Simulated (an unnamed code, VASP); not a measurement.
# In (zigzag In chain): VASP beside the unnamed code, part 2 of 2

Aim: how closely do two programs agree when they are given the same cell, functional and k mesh? The structure shown is the start of the unnamed-code relaxation below; VASP solves that cell, so the two are compared at the walk's first step.

VASP 6.6.1 and the unnamed code.

So far. Step 4 (Differences): The forces differ by 0.6 meV/Å r.m.s., which is 0.2 % of the r.m.s. force of 0.335 eV/Å (both taken over all components).

In doubt: warnings of the run leave room for a lower electronic state (step 8), so energies may not be the lowest and differences between runs may mislead.

## Step 7: Comparison

What differs besides the data sets and the points named for the pairs above, as far as they apply: VASP starts from the moments at which the unnamed code ended; the unnamed code makes its cores anew for this functional, VASP keeps those of its PBE data sets. Total energies have different zeros and are not compared.

Forces (eV/Å; atoms numbered as in POSCAR):

```csv
atom,"unnamed code x, y, z","VASP x, y, z"
In1,"-0.750, 0.000, 0.000","-0.725, 0.000, 0.000"
In2,"0.750, 0.000, 0.000","0.725, 0.000, 0.000"
```

The forces differ by 14 meV/Å r.m.s., which is 3.4 % of the r.m.s. force of 0.419 eV/Å (both taken over all components). Moments aren't recorded for both runs of this pair, so they may hold unlike magnetic states.

## Step 8: unnamed code: relaxation, PBE

The two programs are compared at the cell with which this relaxation starts, whose forces are those of its first step.

The structure compared here is the start of the unnamed-code relaxation; VASP solves that cell, so the two are compared at the walk's first step.

input.yaml

```yaml
crystal:
  lattice:
    - [9.0, 0.0, 0.0]
    - [0.0, 7.5, 0.0]
    - [0.0, 0.0, 4.7643852111]
  atoms:
    - { symbol: In, position: [0.429631429, 0.5, 0.0], spin: 0.5 }
    - { symbol: In, position: [0.570368571, 0.5, 0.5], spin: 0.5 }
magnetization:
  spin_polarized: true
kpoints:
  mp_grid: { grid: [1, 1, 17] }
scf:
  occupations: { method: fermi_dirac, width: 0.05 }
hamiltonian:
  xc: pbe
relax:
  cell: { fix: [a, b, alpha, beta, gamma] }
  max_steps: 60
```

Command:

```
dft run input.yaml --threads 4 --pin off --max-ram 8192MiB --backend cpu --events-out ev --progress --plain --runs-dir out
```

Numbers of over 12 decimals in the logs are rounded to 6 here.

Log:

```text
[...]
Crystal: 2 atoms, lattice volume = 321.596 Å³
Basis set: ecut = 420 eV, 6265 PW (Γ), exchange–correlation on 128×108×64 points (8 copies of the dense FFT grid, shifted against one another)
Bands: 18, of which v1, the nominal top of the filled ones, is band 13 counted from 1 (12 counted from 0)
Symmetry: 8 space group operations
[...]
-0.000000      -0.000000       0.012461
  P = ⅓ Tr σ = 0.0568 GPa (0.568 kbar)
--- Relaxed structure (9 steps of the walk, 9 accepted, 1 SCFs on fresh bases) ---
[...]
cell:  # Å, volume = 362.8064 Å³
    - [9.0, 0, 0]
    - [0, 7.5, 0]
    - [0, 0, 5.374910]
  atoms:
    - { symbol: In, position: [0.439587, 0.5, -1.043988583033006e-18] }
    - { symbol: In, position: [0.560413, 0.5, 0.500000] }
[key lines of the parts left out:]
SCF converged after 7 iterations
Magnetization: 0.0001 μB (13.0001 up, 12.9999 down)
Free energy (F): -11193.504187 eV
Fermi energy:    -1.483504 eV
```

It took 28 s on 4 threads of Arm Neoverse V2, shared host.

## Step 9: VASP: single point, PBE, start cell, pair 3

The same cell, functional, mesh and smearing now go to VASP, with its own data sets.

INCAR

```
SYSTEM = In
PREC = Accurate
ENCUT = 400
EDIFF = 1E-06
NELM = 200
ISMEAR = -1
SIGMA = 0.05
LREAL = .FALSE.
ALGO = Normal
GGA = PE
NBANDS = 20
ISPIN = 2
MAGMOM = 0 0
LORBIT = 11
LWAVE = .FALSE.
LCHARG = .FALSE.
ISIF = 2
LASPH = .TRUE.
GGA_COMPAT = .FALSE.
KPAR = 2
```

POSCAR

```
In
1.0
    9.0000000000      0.0000000000      0.0000000000
    0.0000000000      7.5000000000      0.0000000000
    0.0000000000      0.0000000000      4.7643850000
In
2
Direct
    0.4296314444      0.5000000000      0.0000000000
    0.5703685556      0.5000000000      0.5000001049
```

KPOINTS

```
Automatic mesh
0
Gamma
1 1 17
0 0 0
```

Potentials, in the order of the species: In_d (PBE family, release 64).

Command:

```
mpirun -np 2 vasp_std
```

Log:

```text
[... set-up lines as in an earlier step ...]
 entering main loop
       N       E                     dE             d eps       ncg     rms          rms(c)
DAV:   1     0.174220102168E+03    0.17422E+03   -0.95860E+03   800   0.829E+02
DAV:   2     0.950075932497E+01   -0.16472E+03   -0.16330E+03   768   0.261E+02
DAV:   3    -0.252142812543E+01   -0.12022E+02   -0.11967E+02   856   0.974E+01
DAV:   4    -0.288228758007E+01   -0.36086E+00   -0.36063E+00   832   0.223E+01
[...]
DAV:  16    -0.272596103290E+01   -0.46345E-04   -0.17671E-05   868   0.266E-02    0.789E-03
DAV:  17    -0.272596523600E+01   -0.42031E-05   -0.16026E-06   600   0.103E-02    0.703E-03
DAV:  18    -0.272596561524E+01   -0.37924E-06   -0.17517E-07   620   0.343E-03
   1 F= -.27259656E+01 E0= -.27100403E+01  d E =-.318506E-01  mag=     0.0001
```

Parts of OUTCAR (step 9):

```text
  Total        0.9409414      0.2120772      3.4548143      0.0000000      0.0000000      0.0000000
  in kB        4.6877294      1.0565595     17.2117355      0.0000000      0.0000000      0.0000000
  external PRESSURE =       7.6520081 kB  Pullay stress =       0.0000000 kB

 POSITION                                       TOTAL-FORCE (eV/Angst)
 -----------------------------------------------------------------------------------
      3.86668      3.75000      0.00000        -0.580017      0.000000      0.000000
      5.13332      3.75000      2.38219         0.580017      0.000000      0.000000
 -----------------------------------------------------------------------------------
    total drift:                                0.000121      0.000000     -0.000166

  FREE ENERGIE OF THE ION-ELECTRON SYSTEM (eV)
  ---------------------------------------------------
  free  energy   TOTEN  =        -2.7259656152 eV

  energy  without entropy=       -2.6941149878  energy(sigma->0) =       -2.71004030

[... 2 parts as in an earlier step ...]

[... 2 further parts left out ...]
[key lines of the parts left out:]
E-fermi :  -1.9504
```

## Step 10: Comparison

Forces (eV/Å; atoms numbered as in POSCAR):

```csv
atom,"unnamed code x, y, z","VASP x, y, z"
In1,"-0.579, 0.000, 0.000","-0.580, 0.000, 0.000"
In2,"0.579, 0.000, 0.000","0.580, 0.000, 0.000"
```

The forces differ by 0.8 meV/Å r.m.s., which is 0.2 % of the r.m.s. force of 0.335 eV/Å (both taken over all components). Moments aren't recorded for both runs of this pair, so they may hold unlike magnetic states.

## Step 11: Results

```
r.m.s. force difference (single point, PBE, start cell, pair 1) : 0.18 % of the r.m.s. force
r.m.s. force difference (single point, RPBE, start cell)        : 3.4 % of the r.m.s. force
r.m.s. force difference (single point, PBE, start cell, pair 3) : 0.23 % of the r.m.s. force
```

What this shows: The r.m.s. force difference is 3.4 % of the r.m.s. force (single point, RPBE, start cell), beyond the 3 % picked in this series as the mark of a large difference. What causes the difference of the single point, RPBE, start cell pair stays open here. Pairs 1 and 3 hold one cell, so they aren't independent. 7 further pairs of this series are not shown here. How closely two codes agree says nothing of how well the functional describes the real material.

[Lines on the potential files, build, host, timing and source positions are cut from VASP's logs without a mark.]

[Logs are printed without paths, hosts, clocks, repeated set-up lines and the standing remarks that a program may print on its own settings, such as how far it seeks lower states.]

[Hosts, paths, dates, database ids (printed as entryN), source tags and the programs' standing remarks are cut or masked in the printed files.]

[VASP runs that did not converge can be left out without a line of their own.]
